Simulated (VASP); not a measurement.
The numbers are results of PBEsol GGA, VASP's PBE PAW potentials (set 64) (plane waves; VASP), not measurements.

A VASP calculation is set up with these files.

**POSCAR**
```
MoP
1
    3.3098060000     0.0000000000     0.0000000000
   -1.6549030000     2.8663760000     0.0000000000
    0.0000000000     0.0000000000     3.2561090000
Mo P
1 1
Direct
  0.0000000000   0.0000000000   0.0000000000
  0.3333330000   0.6666670000   0.5000000000
```

File KPOINTS:
```
Automatic mesh
0
Gamma
11 11 10
0 0 0
```

### INCAR
```
# general
SYSTEM =MoP
PREC   =Accurate
ENCUT  =300   # plane-wave cut-off (eV)
LREAL  =F   # projection in real space or not
LASPH  =T   # aspherical one-centre terms

# electronic loop
EDIFF  =1E-6   # SCF stop (eV)
NELM   =100
ALGO   =Normal   # blocked Davidson
LMAXMIX=4   # l cut-off of mixed one-centre charges

# smearing
ISMEAR =1
SIGMA  =0.2   # width (eV)

# functional
GGA    =PS   # PBEsol

# ions
ISIF   =2

# output
LWAVE  =F
LCHARG =F
```

POTCAR, in this order: Mo_sv P (PBE.64 set). Program: vasp_std.

The run wrote:

### OSZICAR
```
       N       E                     dE             d eps       ncg     rms          rms(c)
DAV:   1     0.700594414140E+02    0.70059E+02   -0.76262E+03  2623   0.916E+02
DAV:   2    -0.181373612047E+02   -0.88197E+02   -0.86585E+02  3051   0.271E+02
DAV:   3    -0.200331977927E+02   -0.18958E+01   -0.18337E+01  3082   0.357E+01
DAV:   4    -0.200471000768E+02   -0.13902E-01   -0.13899E-01  2831   0.302E+00
DAV:   5    -0.200472490696E+02   -0.14899E-03   -0.14899E-03  3081   0.272E-01    0.188E+01
DAV:   6    -0.189864087387E+02    0.10608E+01   -0.57871E+00  2851   0.206E+01    0.414E+00
DAV:   7    -0.189189819359E+02    0.67427E-01   -0.36899E-01  2616   0.512E+00    0.331E+00
DAV:   8    -0.189015916216E+02    0.17390E-01   -0.47786E-02  2846   0.181E+00    0.311E-01
DAV:   9    -0.189013626984E+02    0.22892E-03   -0.89130E-04  2831   0.341E-01    0.191E-01
DAV:  10    -0.189013161628E+02    0.46536E-04   -0.28283E-04  2856   0.185E-01    0.346E-02
DAV:  11    -0.189013116114E+02    0.45514E-05   -0.40285E-05  2741   0.649E-02    0.160E-02
DAV:  12    -0.189013106082E+02    0.10032E-05   -0.39594E-06  2436   0.166E-02    0.254E-03
DAV:  13    -0.189013105583E+02    0.49863E-07   -0.18674E-07  1278   0.316E-03
   1 F= -.18901311E+02 E0= -.18901692E+02  d E =0.114515E-02
```

**OUTCAR**
```
------------------------ aborting loop because EDIFF is reached ----------------------------------------
  FORCE on cell =-STRESS in cart. coord.  units (eV):
  Direction    XX          YY          ZZ          XY          YZ          ZX
  --------------------------------------------------------------------------------------
  Total       -3.2072687     -3.2072685     -3.7827274      0.0000000     -0.0000000      0.0000000
  in kB     -166.3455913   -166.3455822   -196.1918653      0.0000000     -0.0000000      0.0000000
  external PRESSURE =    -176.2943463 kB  Pullay stress =       0.0000000 kB
  volume of cell :       30.89
      direct lattice vectors                 reciprocal lattice vectors
     3.309806000  0.000000000  0.000000000     0.302132512  0.174436292  0.000000000
    -1.654903000  2.866376000  0.000000000     0.000000000  0.348872583  0.000000000
     0.000000000  0.000000000  3.256109000     0.000000000  0.000000000  0.307115026
  FREE ENERGIE OF THE ION-ELECTRON SYSTEM (eV)
  ---------------------------------------------------
  free  energy   TOTEN  =       -18.9013105583 eV

  energy  without entropy=      -18.9024557107  energy(sigma->0) =      -18.90169228
```
(Selected blocks of OUTCAR.)

At this cut-off the stress carries a Pulay error, which pulls relaxed volumes low.

The structure comes from a computed database's MoP entry; how it stands against other phases isn't given here. The cell was not relaxed at this level. The run is one of a series of settings (SIGMA = 0.2 against the base run), some of them coarse on purpose. The electron count is odd and the run is not spin-polarised, which forces a metal.
